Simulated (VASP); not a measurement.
Level of theory: LDA (Ceperley-Alder, Perdew-Zunger), VASP's LDA PAW potentials (set 64) (plane waves; VASP).

The input files of a VASP run:

File POSCAR:
```
HfS2
1
    3.5564987238    -0.0000000000     0.0000000000
   -1.7782493618     3.0800182236     0.0000000000
    0.0000000000    -0.0000000000     5.7040303187
Hf S
1 2
Direct
  0.0000000000   0.0000000000   0.0000000000
  0.6666670000   0.3333330000   0.7471364022
  0.3333330000   0.6666670000   0.2528635978
```

KPOINTS:
```
Automatic
0
gamma
  7 7 4
0 0 0
```

INCAR:
```
ISIF = 2
LWAVE = .FALSE.
ALGO = Normal
NSW = 30   ! most ionic steps
SYSTEM = HfS2
LCHARG = .FALSE.
EDIFF = 1E-8
PREC = Accurate
IBRION = 1   ! quasi-Newton
LASPH = .TRUE.   ! aspherical one-centre terms
EDIFFG = -0.001
SIGMA = 0.05
LMAXMIX = 6
ENCUT = 400   ! plane-wave cut-off (eV)
ISMEAR = 0   ! Gaussian
LREAL = .FALSE.   ! projection in real space or not
NELM = 100
```

POTCAR, in this order: Hf_pv S (LDA.64 set). Program: vasp_std.

What VASP printed:

File OSZICAR:
```
       N       E                     dE             d eps       ncg     rms          rms(c)
DAV:   1     0.778493154705E+02    0.77849E+02   -0.98728E+03   864   0.107E+03
DAV:   2    -0.222312186992E+02   -0.10008E+03   -0.97795E+02  1085   0.232E+02
DAV:   3    -0.265058372086E+02   -0.42746E+01   -0.42682E+01  1190   0.454E+01
DAV:   4    -0.265498590870E+02   -0.44022E-01   -0.44015E-01  1114   0.544E+00
DAV:   5    -0.265508513112E+02   -0.99222E-03   -0.99203E-03  1211   0.729E-01    0.551E+01
DAV:   6    -0.250087273791E+02    0.15421E+01   -0.51834E+00   987   0.114E+01    0.398E+01
DAV:   7    -0.249236026438E+02    0.85125E-01   -0.15652E+00  1120   0.792E+00    0.328E+00
DAV:   8    -0.248747252215E+02    0.48877E-01   -0.21351E-01  1001   0.309E+00    0.193E+00
DAV:   9    -0.248706737522E+02    0.40515E-02   -0.37937E-02  1148   0.120E+00    0.724E-01
DAV:  10    -0.248707599019E+02   -0.86150E-04   -0.29170E-03  1106   0.339E-01    0.282E-01
DAV:  11    -0.248708393917E+02   -0.79490E-04   -0.54991E-04  1127   0.149E-01    0.470E-01
DAV:  12    -0.248707567971E+02    0.82595E-04   -0.32520E-04  1113   0.109E-01    0.501E-02
DAV:  13    -0.248707580047E+02   -0.12076E-05   -0.17100E-05  1149   0.298E-02    0.435E-03
DAV:  14    -0.248707580135E+02   -0.88303E-08   -0.48741E-07  1106   0.499E-03    0.220E-03
DAV:  15    -0.248707580144E+02   -0.89540E-09   -0.63193E-08  1148   0.172E-03
   1 F= -.24870758E+02 E0= -.24870758E+02  d E =-.248708E+02
       N       E                     dE             d eps       ncg     rms          rms(c)
DAV:   1    -0.248707684181E+02   -0.10405E-04   -0.10993E-03   889   0.169E-01    0.457E-02
DAV:   2    -0.248707721970E+02   -0.37789E-05   -0.49265E-05  1155   0.429E-02    0.248E-02
DAV:   3    -0.248707719995E+02    0.19749E-06   -0.10540E-06  1092   0.687E-03    0.973E-03
DAV:   4    -0.248707719897E+02    0.97980E-08   -0.27725E-07  1134   0.275E-03    0.278E-03
DAV:   5    -0.248707719890E+02    0.64892E-09   -0.72113E-09   749   0.553E-04
   2 F= -.24870772E+02 E0= -.24870772E+02  d E =-.139746E-04
       N       E                     dE             d eps       ncg     rms          rms(c)
DAV:   1    -0.248707729442E+02   -0.95451E-06   -0.36692E-04   868   0.979E-02    0.262E-02
DAV:   2    -0.248707742359E+02   -0.12917E-05   -0.16719E-05  1148   0.250E-02    0.142E-02
DAV:   3    -0.248707741687E+02    0.67155E-07   -0.35170E-07  1078   0.397E-03    0.561E-03
DAV:   4    -0.248707741647E+02    0.40752E-08   -0.93085E-08  1134   0.160E-03
   3 F= -.24870774E+02 E0= -.24870774E+02  d E =-.217564E-05
```

OUTCAR:
```
------------------------ aborting loop because EDIFF is reached ----------------------------------------
  FORCE on cell =-STRESS in cart. coord.  units (eV):
  Direction    XX          YY          ZZ          XY          YZ          ZX
  --------------------------------------------------------------------------------------
  Total       -0.0136942     -0.0136942     -0.0967737     -0.0000000      0.0000000      0.0000000
  in kB       -0.3511462     -0.3511462     -2.4814753     -0.0000000      0.0000000      0.0000000
  external PRESSURE =      -1.0612559 kB  Pullay stress =       0.0000000 kB
  volume of cell :       62.48
      direct lattice vectors                 reciprocal lattice vectors
     3.556498724  0.000000000  0.000000000     0.281175414  0.162336702  0.000000000
    -1.778249362  3.080018224  0.000000000     0.000000000  0.324673404  0.000000000
     0.000000000  0.000000000  5.704030319     0.000000000  0.000000000  0.175314636
  FREE ENERGIE OF THE ION-ELECTRON SYSTEM (eV)
  ---------------------------------------------------
  free  energy   TOTEN  =       -24.8707741647 eV

  energy  without entropy=      -24.8707741647  energy(sigma->0) =      -24.87077416

 reached required accuracy - stopping structural energy minimisation
```
(Selected blocks of OUTCAR.)

CONTCAR:
```
HfS2
   1.00000000000000
     3.5564987237999999    0.0000000000000000    0.0000000000000000
    -1.7782493617999999    3.0800182236000002    0.0000000000000000
     0.0000000000000000    0.0000000000000000    5.7040303187000001
  Hf              S
     1     2
Direct
    -0.0000000000000000    0.0000000000000000   -0.0000000000000000
     0.6666669999999968    0.3333330000000032    0.7469422169231646
     0.3333330000000032    0.6666669999999968    0.2530577830768354
```

The structure comes from a computed database's HfS2 entry (P-3m1); how it stands against other phases isn't given here. This run relaxes the ions in a fixed cell. Symmetry was kept, so distortions that lower it aren't found. The start is the result of an earlier pass.
